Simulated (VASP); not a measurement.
Consider the following.

```
LiCl
1.0
    3.63632     0.00000     0.00000
    0.00000     3.63632     0.00000
    0.00000     0.00000    30.43496
Li Cl
6 6
Direct
  0.00000   0.50000   0.28879
  0.50000   0.00000   0.37327
  0.00000   0.50000   0.45776
  0.50000   0.00000   0.54224
  0.00000   0.50000   0.62673
  0.50000   0.00000   0.71121
  0.00000   0.50000   0.37327
  0.50000   0.00000   0.28879
  0.00000   0.50000   0.54224
  0.50000   0.00000   0.45776
  0.00000   0.50000   0.71121
  0.50000   0.00000   0.62673
```

Level of theory: PBE GGA, VASP's PBE PAW potentials (set 64) (plane waves; VASP). Settings: PREC = Normal, EDIFF = 1E-5, 450 eV cut-off, 6×6×1 Γ-centred mesh, Gaussian smearing of 0.050 eV, potentials Li_sv Cl.

The ions are relaxed. Predict the relaxed structure.

```
LiCl
1.0
    3.63632     0.00000     0.00000
    0.00000     3.63632     0.00000
    0.00000     0.00000    30.43496
Li Cl
6 6
Direct
  0.00000   0.50000   0.29307
  0.50000   0.00000   0.37056
  0.00000   0.50000   0.45826
  0.50000   0.00000   0.54174
  0.00000   0.50000   0.62944
  0.50000   0.00000   0.70693
  0.00000   0.50000   0.37303
  0.50000   0.00000   0.28662
  0.00000   0.50000   0.54261
  0.50000   0.00000   0.45739
  0.00000   0.50000   0.71338
  0.50000   0.00000   0.62697
```

How much energy does the relaxation gain?

The energy (σ→0) changes by -5.2 meV/atom, in 9 ionic steps.

The cell is a thin slab with vacuum, built from LiCl (rock salt): (100) face.
